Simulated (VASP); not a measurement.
VASP input:

### INCAR
```
# general
SYSTEM  = CuCl
PREC    = Accurate
ENCUT   = 400
LREAL   = .False.
LASPH   = .True.

# electronic loop
EDIFF   = 1E-6
NELM    = 100
ALGO    = Normal
LMAXMIX = 4
LMIXTAU = .True.

# smearing
ISMEAR  = 0
SIGMA   = 0.05

# functional
METAGGA = R2SCAN

# ions
IBRION  = 2
NSW     = 60
ISIF    = 3
EDIFFG  = -0.01

# output
LWAVE   = .False.
LCHARG  = .False.
```

**POSCAR**
```
CuCl
1.0
  0.0000000000   2.6718665266   2.6718665266
  2.6718665266   0.0000000000   2.6718665266
  2.6718665266   2.6718665266   0.0000000000
Cu Cl
1 1
Cartesian
  0.0000000000   0.0000000000   0.0000000000
  1.3359332633   1.3359332633   1.3359332633
```

KPOINTS:
```
Automatic mesh
0
Gamma
8 8 8
0 0 0
```

POTCAR, in this order: Cu Cl (PBE.64 set). Program: vasp_std.

Translate this r2SCAN calculation to the unnamed code.

One equivalent input (not run):
Unnamed-code input:
```yaml
crystal:
  lattice:
    - [0.0000000, 2.6718665, 2.6718665]
    - [2.6718665, 0.0000000, 2.6718665]
    - [2.6718665, 2.6718665, 0.0000000]
  atoms:
    - { symbol: Cu, position: [0.0000000, 0.0000000, 0.0000000] }
    - { symbol: Cl, position: [0.2500000, 0.2500000, 0.2500000] }
kpoints:
  mp_grid: { grid: [8, 8, 8] }
hamiltonian:
  xc: r2scan
  pseudopotentials: { kind: paw }
scf:
  occupations: { method: gaussian, width: 0.05 }
  max_iter: 100
relax:
  max_steps: 60
  f_tol: 0.01
  cell: {}
output: { forces: true, stress: true, eigenvalues: true }
```
What does not carry over: each code has its own PAW files, so the cut-off isn't converted (ENCUT is set for VASP's; basis.ecutwfc is left out, and the unnamed code then takes the one that its files recommend); the unnamed code stops its SCF on the density residual and VASP on the energy change (EDIFF).

The structure was generated: CuCl was put into the zinc blende type (F-43m), which need not be its known phase. This run relaxes it. Symmetry was kept, so distortions that lower it aren't found. The start is the result of an earlier pass.
